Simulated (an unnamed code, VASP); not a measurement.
# Cross-check of HfSi2P4 (HfSi2P4 monolayer) between VASP and the unnamed code, part 2 of 2

Aim: how closely do two programs agree when they are given the same cell, functional and k mesh? Of the first pair: The structure shown is the start of the unnamed-code relaxation below; VASP solves that cell, so the two are compared at the walk's first step.

VASP 6.6.1 and the unnamed code.

So far: The structure; the unnamed code: relaxation, LDA.

## Step 3: VASP: single point, LDA, start cell, pair 1

Level of this step: LDA; plane waves and PAW (P, Si, Hf_pv) (VASP).

The same cell, functional (in two slightly different forms), mesh and smearing now go to VASP, with its own data sets.

Lines of VASP's logs that name or quote its potential files are left out.

INCAR reads:

```
SYSTEM = HfSi2P4
PREC = Accurate
ENCUT = 400
EDIFF = 1E-06
NELM = 120
ISMEAR = -1
SIGMA = 0.05
LREAL = .FALSE.
ALGO = Normal
GGA = PW92
NBANDS = 26
LASPH = .TRUE.
LORBIT = 11
LWAVE = .FALSE.
LCHARG = .FALSE.
ISIF = 2
LDIPOL = .TRUE.
IDIPOL = 3
DIPOL = 0.5 0.5 0.5
LVHAR = .TRUE.
GGA_COMPAT = .FALSE.
NELMDL = -8
KPAR = 2
```

POSCAR reads:

```
HfSi2P4
1.0
    3.4800000000      0.0000000000      0.0000000000
   -1.7400000000      3.0137680000      0.0000000000
    0.0000000000      0.0000000000     48.7875290000
P Si Hf
4 2 1
Direct
    0.0000000000      0.0000000000      0.4089159854
    0.3333333333      0.6666666667      0.4653738151
    0.3333333333      0.6666666667      0.5346262053
    0.0000000000      0.0000000000      0.5910840350
    0.3333333333      0.6666666667      0.4221250578
    0.3333333333      0.6666666667      0.5778749626
    0.0000000000      0.0000000000      0.5000000102
```

KPOINTS reads:

```
Automatic mesh
0
Gamma
12 12 1
0 0 0
```

Potentials, in the order of the species: P, Si and Hf_pv (LDA family, release 64).

Started as:

```sh
$ mpirun -np 2 vasp_std
```

Numbers of over 12 decimals in the logs are rounded to 6 here.

What it wrote:

```text
[banner, memory and clock lines left out]
running    2 mpi-ranks, on    1 nodes
 distrk:  each k-point on    1 cores,    2 groups
 distr:  one band on    1 cores,    1 groups

 POSCAR found type information on POSCAR P SiHf
 POSCAR found :  3 types and       7 ions
|                                                                             |
|               ----> ADVICE to this user running VASP <----                  |
|                                                                             |
|     You enforced a specific xc type in the INCAR file but a different       |
|     [... a line on the potential file left out ...]
|     I HOPE YOU KNOW WHAT YOU ARE DOING!                                     |
|                                                                             |

 LDA part: xc-table for (Slater(with rela. corr.)+PW92), standard interpolation
 POSCAR, INCAR and KPOINTS ok, starting setup
 FFT: planning ... GRIDC
 FFT: planning ... GRID_SOFT
 FFT: planning ... GRID
 WAVECAR not read
 entering main loop
       N       E                     dE             d eps       ncg     rms          rms(c)
DAV:   1     0.195846428353E+03    0.19585E+03   -0.13143E+04  1212   0.859E+02
DAV:   2    -0.279813457166E+02   -0.22383E+03   -0.21959E+03  1422   0.190E+02
DAV:   3    -0.491980633185E+02   -0.21217E+02   -0.21073E+02  1224   0.599E+01
DAV:   4    -0.497755667942E+02   -0.57750E+00   -0.57422E+00  1520   0.113E+01
DAV:   5    -0.497914142512E+02   -0.15847E-01   -0.15839E-01  1512   0.156E+00
DAV:   6    -0.497917333101E+02   -0.31906E-03   -0.31900E-03  1544   0.219E-01
DAV:   7    -0.497917495093E+02   -0.16199E-04   -0.16199E-04  1520   0.378E-02
DAV:   8    -0.497917498565E+02   -0.34730E-06   -0.34681E-06  1240   0.503E-03    0.503E+01
DAV:   9    -0.477484951639E+02    0.20433E+01   -0.74241E+00  1098   0.921E+00    0.360E+01
DAV:  10    -0.483916632184E+02   -0.64317E+00   -0.92971E+00  1318   0.111E+01    0.181E+01
DAV:  11    -0.474459485826E+02    0.94571E+00   -0.10941E+01  1338   0.100E+01    0.427E+00
DAV:  12    -0.473696429732E+02    0.76306E-01   -0.55487E-01  1338   0.312E+00    0.278E+00
DAV:  13    -0.473574741725E+02    0.12169E-01   -0.64074E-02  1414   0.123E+00    0.133E+00
DAV:  14    -0.473503021454E+02    0.71720E-02   -0.17734E-02  1388   0.677E-01    0.110E+00
[...]
DAV:  25    -0.473491225147E+02   -0.78899E-05   -0.34272E-07   784   0.285E-03    0.312E-02
DAV:  26    -0.473491498174E+02   -0.27303E-04   -0.57982E-06  1170   0.936E-03    0.225E-02
DAV:  27    -0.473491539229E+02   -0.41055E-05   -0.61792E-07   776   0.360E-03    0.203E-02
DAV:  28    -0.473491604572E+02   -0.65344E-05   -0.50610E-07   670   0.317E-03    0.141E-02
DAV:  29    -0.473491673934E+02   -0.69361E-05   -0.79920E-07   880   0.405E-03    0.718E-03
DAV:  30    -0.473491685921E+02   -0.11987E-05   -0.13980E-07   606   0.200E-03    0.596E-03
DAV:  31    -0.473491704727E+02   -0.18806E-05   -0.19079E-07   648   0.174E-03    0.387E-03
DAV:  32    -0.473491711039E+02   -0.63119E-06   -0.65887E-08   566   0.116E-03
   1 F= -.47349171E+02 E0= -.47338311E+02  d E =-.217210E-01
```

From OUTCAR (step 3):

```text
ion  position               nearest neighbor table
   1  0.000  0.000  0.409-   5 2.11   5 2.11   5 2.11
   2  0.333  0.667  0.465-   5 2.11   7 2.62   7 2.62   7 2.62
   3  0.333  0.667  0.535-   6 2.11   7 2.62   7 2.62   7 2.62
   4  0.000  0.000  0.591-   6 2.11   6 2.11   6 2.11
   5  0.333  0.667  0.422-   1 2.11   2 2.11   1 2.11   1 2.11
   6  0.333  0.667  0.578-   4 2.11   3 2.11   4 2.11   4 2.11
   7  0.000  0.000  0.500-   2 2.62   3 2.62   2 2.62   3 2.62   2 2.62   3 2.62

  LATTYP: Found a hexagonal cell.
 ALAT       =     3.4800000000
 C/A-ratio  =    14.0194048851

 Subroutine GETGRP returns: Found 12 space group operations
 (whereof 12 operations were pure point group operations)

The static configuration has the point symmetry D_3h.

 Found     19 irreducible k-points:

   k-points           NKPTS =     19   k-points in BZ     NKDIM =     19   number of bands    NBANDS=     26

   dimension x,y,z NGX =    24 NGY =   24 NGZ =  320
   dimension x,y,z NGXF=    48 NGYF=   48 NGZF=  640

   ENCUT  =  400.0 eV  29.40 Ry    5.42 a.u.   5.67  5.67 79.56*2*pi/ulx,y,z

   NELECT =      38.0000    total number of electrons

 k-points in reciprocal lattice and weights: Automatic mesh
   0.00000000  0.00000000  0.00000000       0.007
   0.08333333  0.00000000  0.00000000       0.042
   0.16666667 -0.00000000  0.00000000       0.042
   0.25000000 -0.00000000  0.00000000       0.042
   0.33333333 -0.00000000  0.00000000       0.042
   0.41666667 -0.00000000  0.00000000       0.042
   0.50000000 -0.00000000  0.00000000       0.021
   0.08333333  0.08333333  0.00000000       0.042
   0.16666667  0.08333333  0.00000000       0.083
[...]
0.33333333  0.25000000  0.00000000       0.083
   0.33333333  0.33333333  0.00000000       0.014

 dipolmoment           0.000000      0.000000     -0.000019 electrons x Angstroem

 average (electrostatic) potential at core
       1 -92.1275       2 -91.0946       3 -91.0947       4 -92.1278       5 -94.2153
       6 -94.2155       7 -44.5242

 E-fermi :  -2.3208

 k-point     1 :       0.0000    0.0000    0.0000
  band No.  band energies     occupation
    ...
     13      -5.1847      2.00000
     14      -5.0246      2.00000
     15      -3.4651      2.00000
     16      -3.0823      2.00000
     17      -3.0823      2.00000
     18      -2.0373      0.00686
     19      -2.0373      0.00686
     20      -2.0009      0.00332
     21      -0.3454      0.00000
     22      -0.3454      0.00000
    ...

 k-point     2 :       0.0833    0.0000    0.0000
  band No.  band energies     occupation
    ...
     14      -4.9210      2.00000
     15      -3.4391      2.00000
     16      -3.4276      2.00000
     17      -2.9997      2.00000
     18      -2.3417      1.20558
     19      -2.1729      0.09861
     20      -1.8990      0.00043
     21      -0.4788      0.00000
     22      -0.3796      0.00000
     23      -0.0523      0.00000
    ...

 k-point     3 :       0.1667   -0.0000    0.0000
  band No.  band energies     occupation
    ...
     15      -4.1950      2.00000
     16      -3.5781      2.00000
     17      -2.9945      2.00000
     18      -2.7899      1.99983
     19      -2.5205      1.96379
     20      -2.0013      0.00335
     21      -0.8625      0.00000
     22      -0.8075      0.00000
     23       0.5442      0.00000
     24       0.8303      0.00000
    ...

  Total        7.8670325      7.8670304      8.4716786      0.0000000      0.0000000      0.0000000
  in kB       24.6333593     24.6333527     26.5266355      0.0000000      0.0000000      0.0000000
  external PRESSURE =      25.2644492 kB  Pullay stress =       0.0000000 kB

  energy-cutoff  :      400.00
  volume of cell :      511.68
      direct lattice vectors                 reciprocal lattice vectors
     3.480000000  0.000000000  0.000000000     0.287356322  0.165905272  0.000000000
    -1.740000000  3.013768000  0.000000000     0.000000000  0.331810544  0.000000000
     0.000000000  0.000000000 48.787529000     0.000000000  0.000000000  0.020497041

 POSITION                                       TOTAL-FORCE (eV/Angst)
 -----------------------------------------------------------------------------------
      0.00000      0.00000     19.95000        -0.000000     -0.000000     -3.271901
     -0.00000      2.00918     22.70444         0.000000     -0.000000      3.298674
     -0.00000      2.00918     26.08309         0.000000     -0.000000     -3.298674
      0.00000      0.00000     28.83753         0.000000     -0.000000      3.271901
     -0.00000      2.00918     20.59444         0.000000      0.000000      1.240337
     -0.00000      2.00918     28.19309         0.000000      0.000000     -1.240337
      0.00000      0.00000     24.39376        -0.000000      0.000000      0.000000
 -----------------------------------------------------------------------------------
    total drift:                                0.000000     -0.000004     -0.001682

  FREE ENERGIE OF THE ION-ELECTRON SYSTEM (eV)
  ---------------------------------------------------
  free  energy   TOTEN  =       -47.3491711039 eV

  energy  without entropy=      -47.3274500967  energy(sigma->0) =      -47.33831060

 vacuum level on the upper side and lower side of the slab         2.917         2.918

 total charge
# of ion       s       p       d       tot
------------------------------------------
    1        1.022   1.671   0.000   2.692
    2        1.031   1.567   0.000   2.599
    3        1.031   1.567   0.000   2.599
    4        1.022   1.671   0.000   2.692
    5        0.744   1.022   0.000   1.766
    6        0.744   1.022   0.000   1.766
    7        0.303   6.474   1.669   8.446
--------------------------------------------------
tot          5.897  14.993   1.669  22.559

[... 3 further parts left out ...]
```

Harder data sets than Hf_pv exist (the GW ones), and pressures, volumes and forces can shift noticeably with them.

## Step 4: Differences

Known differences besides the potentials themselves: the unnamed code cuts the interaction across the vacuum, VASP repeats the sheet with a dipole correction (LDIPOL); the data sets hold 54 valence electrons in the unnamed code (on its default PAW (the set named soft_2) files) and 38 in VASP; the cutoff is 420 eV in the unnamed code and 400 eV in VASP; VASP's log shows a relativistic correction to its local exchange, the unnamed code's none. Total energies have different zeros and are not compared.

Forces (eV/Å; atoms numbered as in POSCAR):

```
atom       unnamed x, y, z          VASP x, y, z
  P1  0.000, 0.000, -3.270  0.000, 0.000, -3.272
  P2   0.000, 0.000, 3.315   0.000, 0.000, 3.299
  P3  0.000, 0.000, -3.315  0.000, 0.000, -3.299
  P4   0.000, 0.000, 3.270   0.000, 0.000, 3.272
 Si5   0.000, 0.000, 1.224   0.000, 0.000, 1.240
 Si6  0.000, 0.000, -1.224  0.000, 0.000, -1.240
 Hf7   0.000, 0.000, 0.000   0.000, 0.000, 0.000
```

The forces differ by 7.1 meV/Å r.m.s., which is 0.5 % of the r.m.s. force of 1.484 eV/Å (both taken over all components). Where the cell holds vacuum, a pressure given here is an average over it and none of the material.

## Step 5: unnamed code: relaxation, LDA

This run makes the geometry at which the two programs are then compared.

The structure compared here is the end of the unnamed-code relaxation.

This is the run of step 2 again, met here at its other cell.

## Step 6: VASP: single point, LDA, relaxed cell, pair 2

The same cell, functional (in two slightly different forms), mesh and smearing now go to VASP, with its own data sets.

INCAR is that of step 3.

POSCAR reads:

```
HfSi2P4
1.0
    3.5483530792      0.0000000000      0.0000000000
   -1.7741765396      3.0729639082      0.0000000000
    0.0000000000      0.0000000000     48.7875290589
P Si Hf
4 2 1
Direct
    0.0000000000      0.0000000000      0.4031393176
    0.3333333333      0.6666666667      0.4688177558
    0.3333333333      0.6666666667      0.5311822442
    0.0000000000      0.0000000000      0.5968606824
    0.3333333333      0.6666666667      0.4232183626
    0.3333333333      0.6666666667      0.5767816374
    0.0000000000      0.0000000000      0.5000000000
```

KPOINTS is that of step 3.

Started as:

```sh
$ mpirun -np 2 vasp_std
```

What it wrote:

```text
[banner, memory and clock lines left out]
running    2 mpi-ranks, on    1 nodes
[...]
[... a notice as in an earlier step ...]

 LDA part: xc-table for (Slater(with rela. corr.)+PW92), standard interpolation
 POSCAR, INCAR and KPOINTS ok, starting setup
[...]
entering main loop
       N       E                     dE             d eps       ncg     rms          rms(c)
DAV:   1     0.183216550122E+03    0.18322E+03   -0.13060E+04  1236   0.855E+02
DAV:   2    -0.297774610648E+02   -0.21299E+03   -0.20829E+03  1420   0.179E+02
DAV:   3    -0.505014521771E+02   -0.20724E+02   -0.20560E+02  1214   0.577E+01
DAV:   4    -0.510843015385E+02   -0.58285E+00   -0.58125E+00  1556   0.113E+01
[...]
DAV:  27    -0.490814738666E+02   -0.20936E-05   -0.11308E-07   608   0.136E-03    0.152E-03
DAV:  28    -0.490814757920E+02   -0.19255E-05   -0.47098E-08   648   0.870E-04    0.143E-03
DAV:  29    -0.490814764604E+02   -0.66836E-06   -0.15133E-08   626   0.591E-04
   1 F= -.49081476E+02 E0= -.49075276E+02  d E =-.124004E-01
```

Hardware: 2 MPI ranks of Intel Xeon Platinum 8375C at 2.90GHz (Ice Lake), shared host.

Parts of OUTCAR (step 6):

```text
  Total        0.0155949      0.0155949     -0.1122194      0.0000000      0.0000000      0.0000000
  in kB        0.0469678      0.0469678     -0.3379756      0.0000000      0.0000000      0.0000000
  external PRESSURE =      -0.0813467 kB  Pullay stress =       0.0000000 kB

 POSITION                                       TOTAL-FORCE (eV/Angst)
 -----------------------------------------------------------------------------------
      0.00000      0.00000     19.66817         0.000000     -0.000000      0.021193
     -0.00000      2.04864     22.87246        -0.000000      0.000000     -0.023865
     -0.00000      2.04864     25.91507         0.000000      0.000000      0.023865
      0.00000      0.00000     29.11936         0.000000      0.000000     -0.021193
     -0.00000      2.04864     20.64778        -0.000000     -0.000000     -0.006597
     -0.00000      2.04864     28.13975        -0.000000      0.000000      0.006597
      0.00000      0.00000     24.39376         0.000000      0.000000      0.000000
 -----------------------------------------------------------------------------------
    total drift:                                0.000000     -0.000000     -0.000000

  FREE ENERGIE OF THE ION-ELECTRON SYSTEM (eV)
  ---------------------------------------------------
  free  energy   TOTEN  =       -49.0814764604 eV

  energy  without entropy=      -49.0690760597  energy(sigma->0) =      -49.07527626

[... 1 part as in an earlier step ...]

[... 2 further parts left out ...]
[key lines of the parts left out:]
E-fermi :  -2.8505
```

## Step 7: Comparison

What differs besides the data sets and the points named for the pairs above, as far as they apply: the data sets hold 54 valence electrons in the unnamed code (on its default PAW (the set named soft_2) files) and 38 in VASP. Total energies have different zeros and are not compared.

The largest component of a force difference here is 23 meV/Å. Where the cell holds vacuum, a pressure given here is an average over it and none of the material.

## Step 8: What came out

| Quantity | Value |
| --- | --- |
| r.m.s. force difference (single point, LDA, start cell, pair 1) | 0.48 % of the r.m.s. force |
| r.m.s. force difference (single point, LDA, relaxed cell, pair 2) | 9.9 meV/Å |

The r.m.s. force difference is 9.9 meV/Å (single point, LDA, relaxed cell, pair 2), within the 12 meV/Å picked in this series as the mark of a large difference. The data sets hold unlike numbers of valence electrons (54 in the unnamed code and 38 in VASP), so part of the differences may come from the potentials. How closely two codes agree says nothing of how well the functional describes the real material.

[Lines on the potential files, build, host, timing and source positions are cut from VASP's logs without a mark.]

[Logs are printed without paths, hosts, clocks, repeated set-up lines and the standing remarks that a program may print on its own settings, such as how far it seeks lower states.]

[Hosts, paths, dates, database ids (printed as entryN), source tags and the programs' standing remarks are cut or masked in the printed files.]

[VASP runs that did not converge can be left out without a line of their own.]
